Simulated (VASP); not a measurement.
# CdBr2 (Fm-3m) in VASP: single point with HSE06

Aim: the single point of CdBr2 with HSE06.

Program: VASP 6.6.1. These are calculated values, not measurements. Logs are shortened: lines on timing, memory, paths and dates and some standing lists are left out, and cuts for length are marked.

**1. The cell of the first run**

The structure is cubic, space group Fm-3m (No. 225). Conventional cell: a = 7.114 Å, b = 7.114 Å, c = 7.114 Å, α = 90.00°, β = 90.00°, γ = 90.00°. Cd (site symmetry m-3m) has 8 Br at 3.08 Å within 4.1 Å. Within 4.1 Å of Br (site symmetry -43m) lie 4 Cd at 3.08 Å and 6 Br at 3.56 Å.

**2. Single point, HSE06 (strain +2.5%)**

POSCAR

```
CdBr2
1.0
    0.0000000000      3.5571901565      3.5571901565
    3.5571901565      0.0000000000      3.5571901565
    3.5571901565      3.5571901565      0.0000000000
Cd Br
1 2
Direct
    0.0000000000      0.0000000000      0.0000000000
    0.2500000000      0.2500000000      0.2500000000
    0.7500000000      0.7500000000      0.7500000000
```

INCAR.step1

```
SYSTEM = CdBr2
ALGO = Normal ; EDIFF = 1E-5
ENCUT = 520 ; GGA = PE
ISIF = 2 ; ISMEAR = -1
LASPH = .TRUE. ; LCHARG = .FALSE.
LREAL = .FALSE. ; LWAVE = .TRUE.
NBANDS = 20 ; NELM = 80
PREC = Accurate ; SIGMA = 0.02
```

INCAR.step2

```
SYSTEM = CdBr2
ALGO = Normal ; EDIFF = 1E-6
ENCUT = 520 ; GGA = PE
HFSCREEN = 0.2079 ; ISIF = 2
ISMEAR = -1 ; ISTART = 1
LASPH = .TRUE. ; LCHARG = .FALSE.
LHFCALC = .TRUE. ; LREAL = .FALSE.
LWAVE = .FALSE. ; NBANDS = 20
NELM = 80 ; PREC = Accurate
PRECFOCK = Normal ; SIGMA = 0.02
```

KPOINTS

```
k-points
0
G
  4 4 4
  0 0 0
```

Potentials or basis: VASP PAW PBE potentials, release 64 (Cd, Br).

Run with:

```
$ cat potpaw_PBE.64/Cd/POTCAR potpaw_PBE.64/Br/POTCAR > POTCAR
$ cp INCAR.step1 INCAR
$ mpirun -np 1 vasp_std > vasp.out
$ cp INCAR.step2 INCAR
$ mpirun -np 1 vasp_std > vasp.out
```

OUTCAR:

```text
SYSTEM = CdBr2
   EDIFF = 1E-6
   ENCUT = 520
   GGA = PE
   HFSCREEN = 0.2079
   ISIF = 2
   ISMEAR = -1
   ISTART = 1
   LASPH = .TRUE.
   LHFCALC = .TRUE.
   LREAL = .FALSE.
   NELM = 80
   PREC = Accurate
   PRECFOCK = Normal

 ion  position               nearest neighbor table
   1  0.000  0.000  0.000-   2 3.08   3 3.08   3 3.08   3 3.08   3 3.08   2 3.08   2 3.08   2 3.08

   2  0.250  0.250  0.250-   1 3.08   1 3.08   1 3.08   1 3.08
   3  0.750  0.750  0.750-   1 3.08   1 3.08   1 3.08   1 3.08

  LATTYP: Found a face centered cubic cell.
 ALAT       =     7.1143803130

  Lattice vectors:

 A1 = (   0.0000000000,   3.5571901565,   3.5571901565)
 A2 = (   3.5571901565,   0.0000000000,   3.5571901565)
 A3 = (   3.5571901565,   3.5571901565,   0.0000000000)

Analysis of symmetry for initial positions (statically):
=====================================================================
 Subroutine PRICEL returns:
 Original cell was already a primitive cell.

 Routine SETGRP: Setting up the symmetry group for a
 face centered cubic supercell.

 Subroutine GETGRP returns: Found 48 space group operations
 (whereof 48 operations were pure point group operations)
 out of a pool of 48 trial point group operations.

The static configuration has the point symmetry O_h .

Analysis of symmetry for dynamics (positions and initial velocities):
=====================================================================
 Subroutine PRICEL returns:
 Original cell was already a primitive cell.

 Routine SETGRP: Setting up the symmetry group for a
 face centered cubic supercell.

 Subroutine GETGRP returns: Found 48 space group operations
 (whereof 48 operations were pure point group operations)
 out of a pool of 48 trial point group operations.

The dynamic configuration has the point symmetry O_h .

 Subroutine INISYM returns: Found 48 space group operations
 (whereof 48 operations are pure point group operations),
 and found     1 'primitive' translations

----------------------------------------------------------------------------------------

                                     Primitive cell

  volume of cell :      90.0225

  direct lattice vectors                    reciprocal lattice vectors
     0.000000000  3.557190156  3.557190156    -0.140560380  0.140560380  0.140560380
     3.557190156  0.000000000  3.557190156     0.140560380 -0.140560380  0.140560380
     3.557190156  3.557190156  0.000000000     0.140560380  0.140560380 -0.140560380

  length of vectors
     5.030626563  5.030626563  5.030626563     0.243457720  0.243457720  0.243457720

  position of ions in fractional coordinates (direct lattice)
     0.000000000  0.000000000  0.000000000
     0.250000000  0.250000000  0.250000000
     0.750000000  0.750000000  0.750000000

  ion indices of the primitive-cell ions
   primitive index   ion index
                 1           1
                 2           2
                 3           3

----------------------------------------------------------------------------------------

 KPOINTS: k-points

Automatic generation of k-mesh.
 Grid dimensions read from file:
 generate k-points for:    4    4    4

 Generating k-lattice:

  Cartesian coordinates                     Fractional coordinates (reciprocal lattice)
    -0.035140095  0.035140095  0.035140095     0.250000000  0.000000000  0.000000000
     0.035140095 -0.035140095  0.035140095     0.000000000  0.250000000  0.000000000
     0.035140095  0.035140095 -0.035140095     0.000000000  0.000000000  0.250000000

  Length of vectors
     0.060864430  0.060864430  0.060864430

  Shift w.r.t. Gamma in fractional coordinates (k-lattice)
     0.000000000  0.000000000  0.000000000

 Subroutine IBZKPT returns following result:
 ===========================================

 Found      8 irreducible k-points:

 Following reciprocal coordinates:
            Coordinates               Weight
  0.000000  0.000000  0.000000      1.000000
  0.250000  0.000000  0.000000      8.000000
  0.500000  0.000000  0.000000      4.000000
  0.250000  0.250000  0.000000      6.000000
  0.500000  0.250000  0.000000     24.000000
 -0.250000  0.250000  0.000000     12.000000
  0.500000  0.500000  0.000000      3.000000
 -0.250000  0.500000  0.250000      6.000000
   k-points           NKPTS =      8   k-points in BZ     NKDIM =     64   number of bands    NBANDS=     20
   number of dos      NEDOS =    301   number of ions     NIONS =      3
   total plane-waves  NPLWV =  64000
   dimension x,y,z NGX =    40 NGY =   40 NGZ =   40
   dimension x,y,z NGXF=    80 NGYF=   80 NGZF=   80
   ions per type =               1   2
   NGX,Y,Z   is equivalent  to a cutoff of  13.22, 13.22, 13.22 a.u.
   NGXF,Y,Z  is equivalent  to a cutoff of  26.44, 26.44, 26.44 a.u.
 SYSTEM =  CdBr2
   PREC   = accura    normal or accurate (medium, high low for compatibility)
   ISTART =      1    job   : 0-new  1-cont  2-samecut
   ICHARG =      0    charge: 1-file 2-atom 10-const
   ISPIN  =      1    spin polarized calculation?
   LNONCOLLINEAR =      F non collinear calculations
   LSORBIT =      F    spin-orbit coupling
   LASPH  =      T    aspherical Exc in radial PAW
   ENCUT  =  520.0 eV  38.22 Ry    6.18 a.u.   9.35  9.35  9.35*2*pi/ulx,y,z
   NELM   =     80;   NELMIN=  2; NELMDL=  0     # of ELM steps
   EDIFF  = 0.1E-05   stopping-criterion for ELM
   LREAL  =      F    real-space projection
   EDIFFG = 0.1E-04   stopping-criterion for IOM
   NSW    =      0    number of steps for IOM
   IBRION =     -1    ionic relax: 0-MD 1-quasi-New 2-CG
   NFREE  =      0    steps in history (QN), initial steepest desc. (CG)
   ISIF   =      2    stress and relaxation
   ISYM   =      3    0-nonsym 1-usesym 2-fastsym
   POTIM  = 0.5000    time-step for ionic-motion
   TEBEG  =    0.0;   TEEND  =   0.0 temperature during run
   PSTRESS=    0.0 pullay stress
   NELECT =      26.0000    total number of electrons
   NUPDOWN=      -1.0000    fix difference up-down
   EMIN   =  10.00;   EMAX   =-10.00  energy-range for DOS
   EFERMI =   0.00;   METHOD = LEGACY
   ISMEAR =    -1;   SIGMA  =   0.02  broadening in eV -4-tet -1-fermi 0-gaus
   EFERMI_NEDOS =   21; number of points for ismear=-14 and -15
   IALGO  =     38    algorithm
   IMIX   =      1    mixing-type and parameters
     AMIX     =   0.40;   BMIX     =  1.00
     AMIX_MAG =   1.60;   BMIX_MAG =  1.00
  volume/ion in A,a.u.               =      30.01       202.50
  Fermi-wavevector in a.u.,A,eV,Ry     =   1.082137  2.044942 15.932698  1.171020
  Thomas-Fermi vector in A             =   2.218171
   LORBIT       =      0    0 simple, 1 ext, 2 COOP (PROOUT), +10 PAW based schemes
   GGA     = PE    functional components
   LHFCALC =     T    Hartree Fock is set to
   PRECFOCK=normal    Normal, Fast or Accurate (Low or Medium for compatibility)
   ENCUT4O =  -1.0   cutoff for four orbital integrals eV
   NKREDX  =     1    reduce k-point grid by
   NKREDY  =     1    reduce k-point grid by
   NKREDZ  =     1    reduce k-point grid by
   AEXX    =    0.2500 exact exchange contribution
   HFSCREEN=    0.2079 screening length (either q_TF or 0.3 A-1)
   HFSCREENC=   0.2079 screening length for correlation (either q_TF or 0.3 A-1)
   ENCUTFOCK=  -1.0 apply spherical cutoff to Coloumb kernel
   IVDW    =     0    specifies the selected vdW correction
   LEPSILON=     F    determine dielectric tensor
   LRPA    =     F    only Hartree local field effects (RPA)
 non-spin polarized calculation
  energy-cutoff  :      520.00
  volume of cell :       90.02
 maximum number of plane-waves:      2452
 NGX is ok and might be reduce to    40
  NGX = 30; NGY = 30; NGZ = 30

 number of electron      26.0000000 magnetization

 Free energy of the ion-electron system (eV)
  ---------------------------------------------------
  ext. energy  EPLUGINS =         0.00000000
  ---------------------------------------------------
  free energy    TOTEN  =        -7.49797076 eV

  energy without entropy =       -7.49797076  energy(sigma->0) =       -7.49797076

 E-fermi :   0.0774     XC(G=0):  -7.1636

 val. band max:       -0.4120546610   @ k =   0.5000   0.5000   0.0000
 cond. band min:       0.7717062619   @ k =   0.0000   0.0000   0.0000
 fundamental gap:      1.1837609228
 Fermi energy:         0.0774478073

 k-point     1 :       0.0000    0.0000    0.0000
  band No.  band energies     occupation
      1     -15.7726      2.00000
      2     -14.5328      2.00000
      3      -9.4848      2.00000
      4      -9.4848      2.00000
      5      -9.4848      2.00000
      6      -9.3292      2.00000
[... 12 lines left out ...]
     19       8.8923      0.00000
     20       9.1154      0.00000

 k-point     2 :       0.2500    0.0000    0.0000
  band No.  band energies     occupation
      1     -15.5846      2.00000
      2     -14.7272      2.00000
      3      -9.4628      2.00000
      4      -9.4628      2.00000
      5      -9.3606      2.00000
      6      -9.3298      2.00000
[... 12 lines left out ...]
     19       9.7622      0.00000
     20      10.7794      0.00000

 k-point     3 :       0.5000    0.0000    0.0000
  band No.  band energies     occupation
      1     -15.1832      2.00000
      2     -15.1251      2.00000
      3      -9.4451      2.00000
      4      -9.4451      2.00000
      5      -9.3256      2.00000
      6      -9.3256      2.00000
[... 12 lines left out ...]
     19      10.4102      0.00000
     20      10.4102      0.00000

 k-point     4 :       0.2500    0.2500    0.0000
  band No.  band energies     occupation
      1     -15.5437      2.00000
      2     -14.7538      2.00000
      3      -9.4427      2.00000
      4      -9.4427      2.00000
      5      -9.3435      2.00000
      6      -9.3375      2.00000
[... 12 lines left out ...]
     19       9.8809      0.00000
     20      11.5210      0.00000

 k-point     5 :       0.5000    0.2500    0.0000
  band No.  band energies     occupation
      1     -15.2670      2.00000
      2     -15.0074      2.00000
      3      -9.4197      2.00000
      4      -9.3917      2.00000
      5      -9.3424      2.00000
      6      -9.3226      2.00000
[... 12 lines left out ...]
     19      10.6301      0.00000
     20      11.4567      0.00000

 k-point     6 :      -0.2500    0.2500    0.0000
  band No.  band energies     occupation
      1     -15.3444      2.00000
      2     -14.9478      2.00000
      3      -9.4362      2.00000
      4      -9.4010      2.00000
      5      -9.3343      2.00000
      6      -9.3233      2.00000
[... 12 lines left out ...]
     19      11.0779      0.00000
     20      11.2881      0.00000

 k-point     7 :       0.5000    0.5000    0.0000
  band No.  band energies     occupation
      1     -15.2891      2.00000
      2     -14.9536      2.00000
      3      -9.3968      2.00000
      4      -9.3968      2.00000
      5      -9.3624      2.00000
      6      -9.3158      2.00000
[... 12 lines left out ...]
     19      10.0518      0.00000
     20      10.4654      0.00000

 k-point     8 :      -0.2500    0.5000    0.2500
  band No.  band energies     occupation
      1     -15.1268      2.00000
      2     -15.1268      2.00000
      3      -9.3966      2.00000
      4      -9.3496      2.00000
      5      -9.3268      2.00000
      6      -9.3199      2.00000
[... 12 lines left out ...]
     19      11.3673      0.00000
     20      11.3673      0.00000

------------------------ aborting loop because EDIFF is reached ----------------------------------------

  FORCE on cell =-STRESS in cart. coord.  units (eV):
  Direction    XX          YY          ZZ          XY          YZ          ZX
  --------------------------------------------------------------------------------------
  -------------------------------------------------------------------------------------
  Total       -1.4684320     -1.4684320     -1.4684320      0.0000000      0.0000000     -0.0000000
  in kB      -26.1344384    -26.1344384    -26.1344384      0.0000000      0.0000000     -0.0000000
  external PRESSURE =     -26.1344384 kB  Pullay stress =       0.0000000 kB

 VOLUME and BASIS-vectors are now :
 -----------------------------------------------------------------------------
  energy-cutoff  :      520.00
  volume of cell :       90.02
      direct lattice vectors                 reciprocal lattice vectors
     0.000000000  3.557190156  3.557190156    -0.140560380  0.140560380  0.140560380
     3.557190156  0.000000000  3.557190156     0.140560380 -0.140560380  0.140560380
     3.557190156  3.557190156  0.000000000     0.140560380  0.140560380 -0.140560380

 POSITION                                       TOTAL-FORCE (eV/Angst)
 -----------------------------------------------------------------------------------
      0.00000      0.00000      0.00000         0.000000     -0.000000     -0.000000
      1.77860      1.77860      1.77860        -0.000000     -0.000000     -0.000000
      5.33579      5.33579      5.33579         0.000000      0.000000      0.000000
 -----------------------------------------------------------------------------------
    total drift:                                0.000000      0.000000      0.000000

  FREE ENERGIE OF THE ION-ELECTRON SYSTEM (eV)
  ---------------------------------------------------
  free  energy   TOTEN  =        -7.4979707571 eV

  energy  without entropy=       -7.4979707571  energy(sigma->0) =       -7.49797076
```

Run time: 49 min. Hardware: 1 thread of Intel Xeon 8259CL, shared host; peak memory 0.36 GiB.

What came out:

```yaml
Free_energy: -7.4980 eV
Pressure: -2.6 GPa
Band_gap_on_the_k_mesh: 1.18 eV (least direct gap 2.05 eV)
```

Caveat: the cell differs from its parent crystal (strain +2.5%); the PAW data sets were made with another functional, which shifts forces and pressure a little. A k mesh can miss the band edges.
